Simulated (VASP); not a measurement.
# CNH₂I: screened Coulomb integrals of an active space by constrained RPA

CNH₂I, molecule in box, 5 atoms in the cell. PBE, constrained RPA for the effective Coulomb interaction; PAW potentials N_GW, C_GW, I_GW, H_GW (PBE set).

Room added around the molecule (Å): 8; Target states: HOMO-1 to LUMO+1; Empty bands asked for: 318; Cutoff of the response function (eV): 80.

## Input

INCAR.step1:
```
SYSTEM = H2CIN
ENCUT = 420
PREC = Accurate
ISMEAR = -1
SIGMA = 0.02
LASPH = .TRUE.
EDIFF = 1E-7
GGA = PE
ALGO = Normal
NELM = 150
LWAVE = .TRUE.
LCHARG = .FALSE.
```

INCAR.step2, as INCAR.step1 but for:
```
- NELM = 150
+ NELM = 40
+ NELMIN = 12
+ NBANDS = 327
+ LOPTICS = .TRUE.
```

INCAR.step3:
```
SYSTEM = H2CIN
  ENCUT = 420
  PREC = Accurate
  ISMEAR = -1
  SIGMA = 0.02
  LASPH = .TRUE.
  GGA = PE
  ALGO = CRPA
  NBANDS = 328
  ENCUTGW = 80
  PRECFOCK = Fast
  LOCALIZED_BASIS = BLOCH
  LWAVE = .FALSE.
  LCHARG = .FALSE.
  NCRPA_BANDS = 8 9 10 11
  NTARGET_STATES = 8 9 10 11
```

KPOINTS:
```
k-points
0
Gamma
  1 1 1
```

POSCAR:
```
H2CIN
1.0
   11.4900000000      0.0000000000      0.0000000000
    0.0000000000      9.2400000000      0.0000000000
    0.0000000000      0.0000000000      9.9500000000
N C I H
1 1 1 2
Direct
    0.4089556100      0.4371861400      0.5030753800
    0.5067711100      0.4897294400      0.4801105500
    0.6518102700      0.4331385200      0.5980804000
    0.3481897300      0.4754978300      0.4371758800
    0.5310879000      0.5668614800      0.4019196000
```

Commands (each step's output is kept before the next begins):
```
cat potpaw_PBE.64/N_GW/POTCAR potpaw_PBE.64/C_GW/POTCAR potpaw_PBE.64/I_GW/POTCAR potpaw_PBE.64/H_GW/POTCAR > POTCAR
cp INCAR.step1 INCAR
mpirun -np 4 vasp_std > vasp.out
cp INCAR.step2 INCAR
mpirun -np 4 vasp_std > vasp.out
cp INCAR.step3 INCAR
mpirun -np 4 vasp_std > vasp.out
```

## Result

- Screened Coulomb integral, mean over all pairs of target states (eV): 6.47
- Bare Coulomb integral, mean over all pairs (eV): 8.03
- Screened exchange between different states, mean (eV): 0.27
- Bare exchange between different states, mean (eV): 0.45

Target levels:

| Band | Energy (eV) | Occupation |
|---|---|---|
| 8 | -6.09 | 1.00 |
| 9 | -6.06 | 1.00 |
| 10 | -1.61 | 0.00 |
| 11 | -1.31 | 0.00 |

Screened density-density integrals (eV):

| Band | 8 | 9 | 10 | 11 |
|---|---|---|---|---|
| 8 | 7.48 | 6.90 | 5.95 | 6.21 |
| 9 | 6.90 | 7.95 | 5.54 | 6.29 |
| 10 | 5.95 | 5.54 | 7.72 | 6.03 |
| 11 | 6.21 | 6.29 | 6.03 | 6.56 |

Screened exchange integrals (eV):

| Band | 8 | 9 | 10 | 11 |
|---|---|---|---|---|
| 8 | 7.48 | 0.38 | 0.44 | 0.24 |
| 9 | 0.38 | 7.95 | 0.05 | 0.30 |
| 10 | 0.44 | 0.05 | 7.72 | 0.24 |
| 11 | 0.24 | 0.30 | 0.24 | 6.56 |

Bare density-density integrals (eV):

| Band | 8 | 9 | 10 | 11 |
|---|---|---|---|---|
| 8 | 9.66 | 8.95 | 6.80 | 7.57 |
| 9 | 8.95 | 10.61 | 6.01 | 7.76 |
| 10 | 6.80 | 6.01 | 10.72 | 7.53 |
| 11 | 7.57 | 7.76 | 7.53 | 8.34 |

VASP 6.6.1 took 83 s on 4 cores (AMD EPYC 9R45 (Zen 5)), a shared host.
